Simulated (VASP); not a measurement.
**Cd2TeO: relaxation of cell and atoms with PBE**

The system is Cd2TeO.

```xyz
16
Lattice="7.1460 0.0000 0.0000 0.0000 8.2510 0.0000 0.0000 0.0000 6.7200" Properties=species:S:1:pos:R:3 pbc="T T T"
Cd    0.9390    5.4625    2.8870
Cd    3.8670    3.4605    2.1800
Cd    4.5120    6.9140    2.8870
Cd    0.2940    0.6650    2.1800
Cd    6.2070    2.7885    6.2470
Cd    3.2790    4.7905    5.5400
Cd    2.6340    1.3370    6.2470
Cd    6.8520    7.5860    5.5400
Te    6.4450    3.1085    3.3810
Te    2.8720    1.0170    3.3810
Te    4.2740    7.2340    0.0210
Te    0.7010    5.1425    0.0210
O     3.1250    5.1995    3.3610
O     6.6980    7.1770    3.3610
O     4.0210    3.0515    0.0010
O     0.4480    1.0740    0.0010
```

The cell was built by a generator and needn't be a form met in nature.

```
Program                : VASP 6.6.1
Task                   : relaxation of cell and atoms
Functional             : PBE
Potentials or basis    : VASP PAW PBE potentials, release 64 (Cd, Te, O)
Cutoff                 : 520 eV
k mesh                 : 4 × 4 × 6
Occupations            : gaussian, width 0.1 eV
Spin                   : no spin polarisation
Further INCAR settings : ALGO = Normal; EDIFF = 1e-06; IBRION = 2; EDIFFG = -0.01; NSW = 90; ISIF = 3
```

```yaml
Relaxed_volume: 24.75 Å³/atom
Relaxed_cell: a = 7.186 Å, b = 8.170 Å, c = 6.743 Å, α = 90.00°, β = 90.00°, γ = 90.00°
Space_group_after_relaxing_to_0.05_Å: Pna2_1 (No. 33)
Energy_gained_by_relaxing: 1.7 meV/atom
Ionic_steps: 20
Pressure_after_relaxing: 0.0 GPa
Largest_force_after_relaxing: 0.005 eV/Å
Band_gap_on_the_k_mesh: none (metal or under the smearing width)
```

Forces in eV/Å, atoms in the order of the input:
```
Cd  -0.003 -0.002 -0.001
Cd  -0.005  0.002 -0.001
Cd  -0.003  0.002 -0.001
Cd  -0.005 -0.002 -0.001
Cd   0.003  0.002 -0.001
Cd   0.005 -0.002 -0.001
Cd   0.003 -0.002 -0.001
Cd   0.005  0.002 -0.001
Te   0.003  0.003 -0.002
Te   0.003 -0.003 -0.002
Te  -0.003  0.003 -0.002
Te  -0.003 -0.003 -0.002
O    0.003  0.000  0.004
O    0.003  0.000  0.004
O   -0.003  0.000  0.004
O   -0.003  0.000  0.004
```

Step by step:
| step | energy change (eV) | largest force (eV/Å) | pressure (GPa) | volume (Å³) |
| --- | --- | --- | --- | --- |
| 1 | 0.0000 | 0.1174 | 0.03 | 396.22 |
| 2 | -0.0072 | 0.0855 | -0.03 | 396.45 |
| 3 | -0.0118 | 0.0699 | -0.12 | 396.96 |
| 4 | -0.0122 | 0.0634 | -0.10 | 396.85 |
| 5 | -0.0166 | 0.0402 | 0.05 | 395.78 |
| 6 | -0.0169 | 0.0422 | 0.09 | 395.43 |
| 7 | -0.0184 | 0.0392 | -0.03 | 396.31 |
| 8 | -0.0186 | 0.0402 | -0.13 | 397.01 |
| 9 | -0.0196 | 0.0360 | -0.11 | 396.83 |
| 10 | -0.0214 | 0.0384 | -0.04 | 396.29 |
| 11 | -0.0216 | 0.0477 | -0.01 | 396.04 |
| 12 | -0.0229 | 0.0390 | 0.02 | 395.81 |
| 13 | -0.0241 | 0.0349 | 0.08 | 395.26 |
| 14 | -0.0250 | 0.0271 | -0.06 | 396.23 |
| 15 | -0.0250 | 0.0272 | -0.08 | 396.29 |
| 16 | -0.0258 | 0.0203 | -0.02 | 395.84 |
| 17 | -0.0259 | 0.0234 | 0.01 | 395.61 |
| 18 | -0.0264 | 0.0177 | 0.02 | 395.54 |
| 19 | -0.0264 | 0.0219 | 0.03 | 395.50 |
| 20 | -0.0266 | 0.0055 | -0.04 | 395.93 |

Final structure:
```
Cd Te O
1.0
     7.18621    0.00000    0.00000
     0.00000    8.17041    0.00000
     0.00000    0.00000    6.74335
Cd Te O
8 4 4
Direct
  0.13071 0.66371 0.42662
  0.53596 0.41284 0.32692
  0.63071 0.83629 0.42662
  0.03596 0.08716 0.32692
  0.86929 0.33629 0.92662
  0.46404 0.58716 0.82692
  0.36929 0.16371 0.92662
  0.96404 0.91284 0.82692
  0.89514 0.38328 0.50325
  0.39514 0.11672 0.50325
  0.60486 0.88328 0.00325
  0.10486 0.61672 0.00325
  0.43345 0.62914 0.50051
  0.93345 0.87086 0.50051
  0.56655 0.37086 0.00051
  0.06655 0.12914 0.00051
```

Levels at points of the mesh, in eV from the Fermi level:
```tsv
k point	band 68	band 69	band 70	band 71	band 72	band 73	band 74	band 75	band 76	band 77
(0.00, 0.00, 0.00)	-0.84	-0.43	-0.35	-0.32	-0.30	-0.01	1.72	2.69	3.31	3.48
(0.50, 0.00, 0.00)	-0.79	-0.54	-0.54	-0.39	-0.39	1.84	1.84	2.42	2.42	3.51
(0.00, 0.50, 0.00)	-1.26	-0.57	-0.57	-0.27	-0.27	1.97	1.97	2.93	2.93	3.71
(0.50, 0.50, 0.00)	-0.76	-0.53	-0.53	-0.52	-0.52	2.23	2.23	2.40	2.40	3.77
(0.00, 0.00, 0.50)	-0.83	-0.33	-0.33	-0.31	-0.31	1.96	1.96	2.19	2.19	3.68
(0.50, 0.00, 0.50)	-1.07	-0.33	-0.33	-0.33	-0.33	2.25	2.25	2.25	2.25	3.83
(0.00, 0.50, 0.50)	-0.75	-0.65	-0.65	-0.06	-0.06	2.43	2.43	2.85	2.85	3.59
(0.50, 0.50, 0.50)	-1.05	-0.57	-0.57	-0.50	-0.50	2.40	2.40	2.70	2.70	3.79
```

Wall time 40 min on 4 MPI ranks on Intel(R) Xeon(R) 6975P-C (Granite Rapids), with other jobs on the host, peak memory 1.1 GiB a rank.

The run has no spin-orbit coupling, so splittings on Te are missing.
